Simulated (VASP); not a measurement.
# The (1 1 1) face of CdF2 in VASP, part 3 of 6

How does the (1 1 1) face of CdF2 behave as a surface? The start is a cell from a database of measured crystal structures.

VASP 6.6.1, plane waves and PAW; the level of theory is named at each step.

So far. Step 2 (The bulk reference): Energy at zero smearing: -33.76675 eV. Step 3 (Surface relaxation): The run ended after 15 ionic steps, 0.006 eV below its first step, once the forces on the free atoms met EDIFFG = -0.03.

## (4) Potential and states of the slab

Level of this step: r2SCAN; plane waves and PAW (F, Cd) (VASP).

A static run writes the electrostatic potential without exchange and correlation (LVHAR), which is flat in the vacuum and gives the level to count from. The dipole correction cancels the field that unlike faces would set up across the vacuum.

File INCAR:

```
SYSTEM = CdF2
PREC = Normal
ENCUT = 400
EDIFF = 1E-06
NELM = 120
ISMEAR = 0
SIGMA = 0.05
LREAL = .FALSE.
ALGO = Normal
METAGGA = R2SCAN
LASPH = .TRUE.
NBANDS = 80
LORBIT = 11
LWAVE = .TRUE.
LCHARG = .TRUE.
IDIPOL = 3
LDIPOL = .TRUE.
DIPOL = 0.5 0.5 0.501
LVHAR = .TRUE.
LVACPOTAV = .TRUE.
LELF = .TRUE.
NEDOS = 1500
```

File POSCAR:

```
CdF2
1.0
    3.8098913370      0.0000000000      0.0000000000
   -1.9049456685      3.2994626835      0.0000000000
    0.0000000000      0.0000000000     25.8876713764
F Cd
8 4
Direct
    0.0000000000      0.0000000000      0.2897132000
    0.3333333300      0.6666666700      0.3497951400
    0.6666666700      0.3333333300      0.4098770800
    0.0000000000      0.0000000000      0.4699590300
    0.3333333300      0.6666666700      0.5309170498
    0.6666666700      0.3333333300      0.5920347245
    0.0000000000      0.0000000000      0.6526071063
    0.3333333300      0.6666666700      0.7134008649
    0.6666666700      0.3333333300      0.3197541700
    0.3333333300      0.6666666700      0.4399180600
    0.0000000000      0.0000000000      0.5613296837
    0.6666666700      0.3333333300      0.6828466840
```

File KPOINTS:

```
Automatic mesh
0
Gamma
6 6 1
0 0 0
```

File KPOINTS_OPT:

```
Line mode
14
Line-mode
Reciprocal
  0.00000000   0.00000000   0.00000000 GAMMA
  0.50000000   0.00000000   0.00000000 M

  0.50000000   0.00000000   0.00000000 M
  0.33333333   0.33333333   0.00000000 K

  0.33333333   0.33333333   0.00000000 K
  0.00000000   0.00000000   0.00000000 GAMMA
```

Potentials, in the order of the species: F and Cd (PBE family, release 64).

Run with:

```bash
$ mpirun -np 2 vasp_std
```

What it wrote:

```text
[banner, memory and clock lines left out]
running    2 mpi-ranks, on    1 nodes
 distrk:  each k-point on    2 cores,    1 groups
 distr:  one band on    1 cores,    2 groups

 POSCAR found type information on POSCAR F Cd
 POSCAR found :  2 types and      12 ions
 [... a notice as in an earlier step ...]

 LDA part: xc-table for (None), standard interpolation
 POSCAR, INCAR and KPOINTS ok, starting setup
 FFT: planning ... GRIDC
 FFT: planning ... GRID_SOFT
 FFT: planning ... GRID
 WAVECAR not read
 entering main loop
       N       E                     dE             d eps       ncg     rms          rms(c)
DAV:   1     0.682361094855E+03    0.68236E+03   -0.47471E+04  1184   0.976E+02
DAV:   2    -0.117471278566E+03   -0.79983E+03   -0.77329E+03  1304   0.313E+02
DAV:   3    -0.172134789094E+03   -0.54664E+02   -0.54282E+02  1264   0.862E+01
DAV:   4    -0.172592003226E+03   -0.45721E+00   -0.45707E+00  1240   0.825E+00
DAV:   5    -0.172594559977E+03   -0.25568E-02   -0.25567E-02  1264   0.589E-01    0.166E+01
DAV:   6    -0.134178508365E+03    0.38416E+02   -0.16717E+01  1248   0.439E+01    0.182E+01
DAV:   7    -0.134276747368E+03   -0.98239E-01   -0.43917E+00  1224   0.839E+00    0.151E+01
DAV:   8    -0.135119548782E+03   -0.84280E+00   -0.15640E+00  1288   0.963E+00    0.811E+00
DAV:   9    -0.134424399832E+03    0.69515E+00   -0.12488E+00  1240   0.603E+00    0.232E+00
DAV:  10    -0.134366553474E+03    0.57846E-01   -0.31951E-01  1168   0.252E+00    0.130E+00
DAV:  11    -0.134354423964E+03    0.12130E-01   -0.25460E-02  1320   0.130E+00    0.415E-01
DAV:  12    -0.134356778205E+03   -0.23542E-02   -0.78906E-03  1200   0.575E-01    0.375E-01
DAV:  13    -0.134356771128E+03    0.70773E-05   -0.15671E-03  1232   0.200E-01    0.133E-01
DAV:  14    -0.134356738145E+03    0.32982E-04   -0.23918E-04  1168   0.656E-02    0.900E-02
DAV:  15    -0.134356923881E+03   -0.18574E-03   -0.18562E-04  1208   0.116E-01    0.615E-02
DAV:  16    -0.134357173223E+03   -0.24934E-03   -0.16644E-04  1192   0.685E-02    0.276E-02
DAV:  17    -0.134357184432E+03   -0.11209E-04   -0.16352E-05  1200   0.227E-02    0.138E-02
DAV:  18    -0.134357255055E+03   -0.70623E-04   -0.10254E-05  1176   0.203E-02    0.977E-03
DAV:  19    -0.134357304868E+03   -0.49814E-04   -0.65777E-06  1192   0.159E-02    0.622E-03
DAV:  20    -0.134357262822E+03    0.42047E-04   -0.48982E-06  1096   0.123E-02    0.563E-03
DAV:  21    -0.134357269305E+03   -0.64836E-05   -0.14279E-06   920   0.674E-03    0.465E-03
DAV:  22    -0.134357287657E+03   -0.18351E-04   -0.23561E-06  1048   0.100E-02    0.296E-03
DAV:  23    -0.134357274821E+03    0.12835E-04   -0.39957E-07   840   0.398E-03    0.261E-03
DAV:  24    -0.134357255897E+03    0.18925E-04   -0.11431E-06   888   0.664E-03    0.318E-03
DAV:  25    -0.134357237532E+03    0.18365E-04   -0.70128E-07   904   0.535E-03    0.255E-03
DAV:  26    -0.134357241149E+03   -0.36170E-05   -0.30867E-07   816   0.346E-03    0.280E-03
DAV:  27    -0.134357234144E+03    0.70046E-05   -0.35308E-07   840   0.375E-03    0.249E-03
DAV:  28    -0.134357236775E+03   -0.26311E-05   -0.74176E-08   864   0.172E-03    0.252E-03
DAV:  29    -0.134357232188E+03    0.45866E-05   -0.37265E-08   800   0.120E-03    0.249E-03
DAV:  30    -0.134357234394E+03   -0.22060E-05   -0.32736E-08   800   0.111E-03    0.249E-03
DAV:  31    -0.134357233905E+03    0.48920E-06   -0.36510E-08   784   0.108E-03
|                                                                             |
|           W    W    AA    RRRRR   N    N  II  N    N   GGGG   !!!           |
|           W    W   A  A   R    R  NN   N  II  NN   N  G    G  !!!           |
|           W    W  A    A  R    R  N N  N  II  N N  N  G       !!!           |
|           W WW W  AAAAAA  RRRRR   N  N N  II  N  N N  G  GGG   !            |
|           WW  WW  A    A  R   R   N   NN  II  N   NN  G    G                |
|           W    W  A    A  R    R  N    N  II  N    N   GGGG   !!!           |
|                                                                             |
|     Did not find any points to average over, which means that no vacuum     |
|     field-free region was found. Please increase the size of  your cell     |
|     in the dimension of the dipole correction to obtain accurate            |
|     workfunction values.                                                    |
|                                                                             |

   1 F= -.13435723E+03 E0= -.13435723E+03  d E =-.314519E-12
 Start KPOINTS_OPT (optional k-point list driver)
k-point batch [1-7\42]
       N       E                     dE             ncg
DAV:   1    -0.203188289486E+04   -0.43869E+04     1136
DAV:   2    -0.764255325136E+04   -0.56107E+04     1344
DAV:   3    -0.802687424086E+04   -0.38432E+03     1248
DAV:   4    -0.802973036467E+04   -0.28561E+01     1240
DAV:   5    -0.802974705584E+04   -0.16691E-01     1256
DAV:   6    -0.802974719642E+04   -0.14058E-03     1248
DAV:   7    -0.802974719785E+04   -0.14337E-05     1000
DAV:   8    -0.802974719795E+04   -0.10181E-06      752
[...]
k-point batch [36-42\42]
       N       E                     dE             ncg
DAV:   1    -0.203480125182E+04   -0.51259E+04     1168
DAV:   2    -0.764683160634E+04   -0.56120E+04     1360
DAV:   3    -0.803064217755E+04   -0.38381E+03     1256
DAV:   4    -0.803353458718E+04   -0.28924E+01     1216
DAV:   5    -0.803355149490E+04   -0.16908E-01     1264
DAV:   6    -0.803355163760E+04   -0.14270E-03     1224
DAV:   7    -0.803355163907E+04   -0.14680E-05     1024
DAV:   8    -0.803355163917E+04   -0.98489E-07      768
 writing wavefunctions
```

It took 4.4 min on 2 MPI ranks of Intel Xeon 6975P-C (Granite Rapids), shared host; peak memory 0.48 GiB; 8.8 min of CPU time.

Parts of OUTCAR (step 4):

```text
 Subroutine GETGRP returns: Found  6 space group operations
 (whereof  6 operations were pure point group operations)

The static configuration has the point symmetry C_3v.

 Found      7 irreducible k-points:

   k-points           NKPTS =      7   k-points in BZ     NKDIM =      7   number of bands    NBANDS=     80

   NELECT =     104.0000    total number of electrons

 dipolmoment           0.000000      0.000000      0.006364 electrons x Angstroem

 E-fermi :  -5.1519

 k-point     1 :       0.0000    0.0000    0.0000
  band No.  band energies     occupation
    ...
     48      -5.7875      2.00000
     49      -5.6663      2.00000
     50      -5.6661      2.00000
     51      -5.6200      2.00000
     52      -5.6198      2.00000
     53      -1.5018      0.00000
     54      -0.9592      0.00000
     55       0.0713      0.00000
     56       1.4238      0.00000
     57       3.0915      0.00000
    ...

 k-point     2 :       0.1667    0.0000    0.0000
  band No.  band energies     occupation
    ...
     48      -5.7309      2.00000
     49      -5.7234      2.00000
     50      -5.6887      2.00000
     51      -5.6066      2.00000
     52      -5.5635      2.00000
     53      -0.7058      0.00000
     54      -0.2940      0.00000
     55       0.5721      0.00000
     56       1.7963      0.00000
     57       3.4614      0.00000
    ...

  Total      -12.2973708    -12.2973708     -9.0264263      0.0000000     -0.0000000      0.0000000
  in kB      -60.5444101    -60.5444101    -44.4403657      0.0000000     -0.0000000      0.0000000
  external PRESSURE =     -55.1763953 kB  Pullay stress =       0.0000000 kB

 POSITION                                       TOTAL-FORCE (eV/Angst)
 -----------------------------------------------------------------------------------
      0.00000      0.00000      7.50000        -0.000000      0.000000     -0.128477
     -0.00000      2.19964      9.05538        -0.000000      0.000000     -0.023457
      1.90495      1.09982     10.61076         0.000000     -0.000000      0.027997
      0.00000      0.00000     12.16614        -0.000000     -0.000000      0.066163
     -0.00000      2.19964     13.74421         0.000000     -0.000000     -0.019424
      1.90495      1.09982     15.32640         0.000000     -0.000000     -0.004496
      0.00000      0.00000     16.89448        -0.000000      0.000000      0.000416
     -0.00000      2.19964     18.46829        -0.000000     -0.000000      0.023758
      1.90495      1.09982      8.27769         0.000000     -0.000000     -0.033415
     -0.00000      2.19964     11.38845        -0.000000     -0.000000      0.075530
      0.00000      0.00000     14.53152         0.000000     -0.000000      0.006002
      1.90495      1.09982     17.67731        -0.000000     -0.000000      0.009404
 -----------------------------------------------------------------------------------
    total drift:                                0.000015     -0.000016      0.047846

  FREE ENERGIE OF THE ION-ELECTRON SYSTEM (eV)
  ---------------------------------------------------
  free  energy   TOTEN  =      -134.3572339053 eV

  energy  without entropy=     -134.3572339053  energy(sigma->0) =     -134.35723391

 vacuum level on the upper side and lower side of the slab         3.255         3.163

 total charge
# of ion       s       p       d       tot
------------------------------------------
    1        1.774   4.366   0.000   6.140
    2        1.777   4.390   0.000   6.167
    3        1.777   4.392   0.000   6.169
    4        1.777   4.389   0.000   6.166
    5        1.777   4.388   0.000   6.165
    6        1.776   4.389   0.000   6.165
    7        1.777   4.387   0.000   6.164
    8        1.774   4.364   0.000   6.138
    9        0.208   0.169   9.687  10.065
   10        0.207   0.180   9.702  10.089
   11        0.205   0.177   9.699  10.081
   12        0.207   0.167   9.686  10.060
--------------------------------------------------
tot         15.034  35.759  38.774  89.567

[... 5 parts as in an earlier step ...]

[... 6 further parts left out ...]
```

This step gave:

```
electronic cycles                                 : 31
free energy (TOTEN)                               : -134.3572 eV
Fermi energy                                      : -5.152 eV
least gap on mesh and path                        : 3.889 eV
least direct gap on mesh and path                 : 4.118 eV
dipole moment                                     : 0, 0, 0.006364 e·Å
vacuum levels                                     : 3.255, 3.163 eV
ionisation potentials of the upper and lower face : 8.646, 8.554 eV
electron affinities of the upper and lower face   : 4.757, 4.665 eV
```

The electronic bands at the labelled points (eV, zero at the valence-band top; v1 is the highest filled band, c1 the lowest empty one):

```
          point     v4     v3     v2     v1    c1    c2    c3    c4
              Γ  -0.28  -0.28  -0.23  -0.23  3.89  4.43  5.46  6.81
0.54 of the way  -0.32  -0.27  -0.14  -0.10  5.69  5.97  6.66  7.72
              M  -0.19  -0.18  -0.04   0.00  7.62  7.64  8.08  8.50
0.54 of the way  -0.25  -0.15  -0.12  -0.03  7.78  7.80  8.28  8.62
              K  -0.23  -0.20  -0.12  -0.11  7.96  7.99  8.55  8.65
0.46 of the way  -0.33  -0.28  -0.11  -0.06  6.14  6.37  7.00  7.97
              Γ  -0.28  -0.28  -0.23  -0.23  3.89  4.43  5.46  6.81
```

Of the projections kept (F, Cd), the largest for each band there; the rest of the weight can lie on other orbitals:

```
point      v4      v3      v2      v1       c1       c2       c3       c4
    Γ  F 0.73  F 0.73  F 0.73  F 0.73  Cd 0.76  Cd 0.71  Cd 0.63  Cd 0.58
    M  F 0.88  F 0.82  F 0.84  F 0.85  Cd 0.64  Cd 0.64  Cd 0.64  Cd 0.68
    K  F 0.93  F 0.91  F 0.86  F 0.86  Cd 0.66  Cd 0.66  Cd 0.67  Cd 0.66
    Γ  F 0.73  F 0.73  F 0.73  F 0.73  Cd 0.76  Cd 0.71  Cd 0.63  Cd 0.58
```

The density of states has structure finer than the step of the table below, so its rows give means over 1 eV, whole bins alone (the curve runs from -12.0 to 11.8 eV). Peaks (eV: height): total -5.1: 40.3, -4.4: 53.2, -2.0: 22.2, -0.4: 42.8; F p -2.9: 8.46, -2.3: 9.11, -2.0: 13.9, -0.4: 30.8; Cd s -2.9: 1.34, 7.5: 3.10, 8.0: 2.54, 8.6: 3.58; Cd p 10.3: 1.26, 10.6: 1.35, 10.7: 1.33, 11.5: 0.889; Cd d -5.1: 29.2, -4.4: 49.1.

Means over bins of 0.090 eV. Density of states against energy, zero at the valence-band top; means over each step; values in states/eV/cell:

```
energy (eV)  total      F p     Cd s     Cd p     Cd d
         -7      0        0        0        0        0
         -6  0.332   0.0570        0   1.7e-4    0.233
         -5   26.7     2.79   0.0494   0.0387     21.3
         -4   13.0    0.348   0.0119  0.00559     12.0
         -3   6.78     3.65    0.538   0.0497    0.822
         -2   14.2     9.03    0.150    0.382     1.38
         -1   11.9     8.29   0.0421    0.161     1.11
          0   15.1     10.9  0.00325   0.0131     1.95
          1      0        0        0        0        0
          2      0        0        0        0        0
          3      0        0        0        0        0
          4  0.103  0.00430   0.0374   4.7e-4   1.8e-4
          5  0.715   0.0785    0.241  0.00939  0.00188
          6   1.38    0.238    0.452   0.0296  0.00560
          7   2.29    0.465    0.811   0.0553   0.0110
          8   2.70    0.591     1.09   0.0529   0.0121
          9   1.95    0.268    0.469   0.0418  0.00444
         10   4.02    0.348    0.210    0.346   0.0199
         11   6.49    0.506    0.431    0.679   0.0571
```

The planar average of the electrostatic potential oscillates, so the rows of the table below give means over windows of 1.57 Å about each position, cut where the curve ends. Its maxima inside the range that stand out by 2 % of the span (Å: eV): 8.3: 1.29, 9.8: 6.63, 11.4: 1.27, 12.9: 6.72, 14.6: 1.26, 16.1: 6.73, 17.7: 1.35. Its minima: 7.7: -1.20, 8.9: -1.22, 10.8: -1.18, 12.0: -1.21, 14.0: -1.17, 15.2: -1.16, 17.1: -1.14, 18.3: -1.10.

Zero at the Fermi level. The planar average of the electrostatic potential by height; means over each step:

height (Å), planar average of the electrostatic potential (eV) and a bar:
```
     0.79       8.33 ##############################
     2.35       8.32 ##############################
     3.92       8.32 ##############################
     5.49       8.29 ##############################
     7.06       3.82 #############
     8.63       0.40 
    10.20       2.93 #########
    11.77       0.47 
    13.34       3.00 ##########
    14.91       0.48 
    16.48       3.05 ##########
    18.05       0.55 #
    19.62       7.65 ###########################
    21.19       8.41 ##############################
    22.76       8.41 ##############################
    24.33       8.41 ##############################
```

Density of states in the PAW spheres, an atom over height of the layer and energy from the Fermi level.

Ten even steps from '_' (0.0 states/eV) to '@' (10.0 states/eV), each cell a mean:
```
________________________
________________________
::__::..__....__..::__--
::__..::__::::__::..__::
..____________________..
..____..________....__..
..__....__....__....__..
____..____....____..____
________________________
________________________
________________________
________________________
________--____::________
__@@____@@____@@____@@__
__**____--____==____**__
__++____==____==____==__
________________________
________________________
________________________
________________________
________________________
________________________
```
Columns: height of the layer (Å) from 7.5 to 18.5 (not evenly spaced); rows upwards: energy from the Fermi level (eV) from -7.9 to 0.5.

Force by atom:

```
atom  x (eV/Å)  y (eV/Å)  z (eV/Å)   size
  F1     0.000     0.000    -0.128  0.128
  F2     0.000     0.000    -0.023  0.023
  F3     0.000     0.000     0.028  0.028
  F4     0.000     0.000     0.066  0.066
  F5     0.000     0.000    -0.019  0.019
  F6     0.000     0.000    -0.004  0.004
  F7     0.000     0.000     0.000  0.000
  F8     0.000     0.000     0.024  0.024
 Cd9     0.000     0.000    -0.033  0.033
Cd10     0.000     0.000     0.076  0.076
Cd11     0.000     0.000     0.006  0.006
Cd12     0.000     0.000     0.009  0.009
```

Valence density in the ca plane at fractional y = 0.000, with atoms of F and Cd within 0.2 Å of it. It is the smooth field of the valence electrons, not physical close to the nuclei.

Values in units of 1e0 e/Å³, 6 rows by 16 columns, each cell a mean:
```
0.0 0.0 0.0 0.0 0.0 0.0 0.2 4.2 0.7 0.0 0.0 0.8 4.1 0.4 4.3 1.3
0.0 0.0 0.0 0.0 0.0 0.0 0.0 0.3 0.2 0.1 0.1 0.2 0.3 0.1 0.4 0.2
0.0 0.0 0.0 0.0 0.0 0.0 0.0 0.1 0.2 0.1 0.2 0.2 0.1 0.1 0.1 0.1
0.0 0.0 0.0 0.0 0.0 0.0 0.0 0.1 0.2 0.1 0.1 0.2 0.1 0.1 0.1 0.1
0.0 0.0 0.0 0.0 0.0 0.0 0.1 0.6 0.2 0.0 0.0 0.2 0.6 0.1 1.1 0.4
0.0 0.0 0.0 0.0 0.0 0.0 0.2 6.7 1.0 0.0 0.0 1.2 6.4 0.5 5.9 1.8
```
Columns run along c (16.0 Å, from fractional 0.00 to 0.62 of the cell), rows up along a (3.8 Å). Atoms in or near the plane, at fractional coordinates: F at (0.29, 0.00), F at (0.47, 0.00), Cd at (0.56, 0.00).

Electrostatic potential energy in the ca plane at fractional y = 0.000, with atoms of F and Cd within 0.2 Å of it. With pseudopotentials it is smooth inside the atoms' cores, unlike the true potential.

Values in eV, 6 rows by 16 columns, each cell a mean:
```
  3   3   3   3   3   3   3 -15  -1   2   2  -3 -15  -4 -14  -9
  3   3   3   3   3   3   3   1  -1   1   1  -1   1   0  -7  -3
  3   3   3   3   3   3   2  -1  -5   0   0  -5   0   2   1   2
  3   3   3   3   3   3   3   0  -4   1   0  -4   0   2   0   1
  3   3   3   3   3   3   3  -1   0   2   2   0  -2  -1 -10  -5
  3   3   3   3   3   3   3 -20  -3   2   2  -4 -19  -5 -14 -10
```
Columns run along c (16.0 Å, from fractional 0.00 to 0.62 of the cell; values clipped at the 3rd and 97th percentile), rows up along a (3.8 Å). Atoms in or near the plane, at fractional coordinates: F at (0.29, 0.00), F at (0.47, 0.00), Cd at (0.56, 0.00).

ELF in the ca plane at fractional y = 0.000, with atoms of F and Cd within 0.2 Å of it. It is the smooth field of the valence electrons, not physical close to the nuclei.

Values in units of 1e-1, 6 rows by 16 columns, each cell a mean:
```
0.0 0.0 0.0 0.0 0.0 0.2 4.4 7.7 4.5 1.1 0.4 5.2 7.5 2.1 0.9 1.4
0.0 0.0 0.0 0.0 0.0 0.5 2.1 3.4 0.9 0.3 0.4 1.1 2.9 0.6 1.4 0.8
0.0 0.0 0.0 0.0 0.0 0.3 0.3 0.6 0.8 0.7 0.8 0.8 0.5 1.8 0.7 1.8
0.0 0.0 0.0 0.0 0.0 0.1 0.6 0.7 0.7 0.6 0.7 0.7 0.6 1.1 0.6 1.3
0.0 0.0 0.0 0.0 0.0 0.8 2.9 5.4 1.7 0.3 0.2 2.1 4.9 0.9 1.7 1.0
0.0 0.0 0.0 0.0 0.0 0.1 5.1 7.4 5.5 0.9 0.7 6.0 7.3 2.4 0.4 1.3
```
Columns run along c (16.0 Å, from fractional 0.00 to 0.62 of the cell), rows up along a (3.8 Å). Atoms in or near the plane, at fractional coordinates: F at (0.29, 0.00), F at (0.47, 0.00), Cd at (0.56, 0.00).

The map of layer states is cut here 0.5 eV above the Fermi level, so it leaves out the states above that.

The vacuum level lies 8.65 eV above the highest filled level at the upper face; the two faces differ by 0.09 eV, the step that the slab's dipole of 0.006 e·Å makes.

The program found no field-free point at its default tolerance, but its printed level agrees with the flat part of the planar average.

[end of part 3 of 6]

[Lines on the potential files, build, host, timing and source positions are cut from VASP's logs without a mark.]

[Logs are printed without paths, hosts, clocks, repeated set-up lines and the standing remarks that a program may print on its own settings, such as how far it seeks lower states.]

[Hosts, paths, dates, database ids (printed as entryN), source tags and the programs' standing remarks are cut or masked in the printed files.]

[In band tables of VASP the shares of atoms and orbitals are scaled to a sum of 1 inside the atoms' spheres.]

[Runs that stopped without an error message from VASP are left out.]
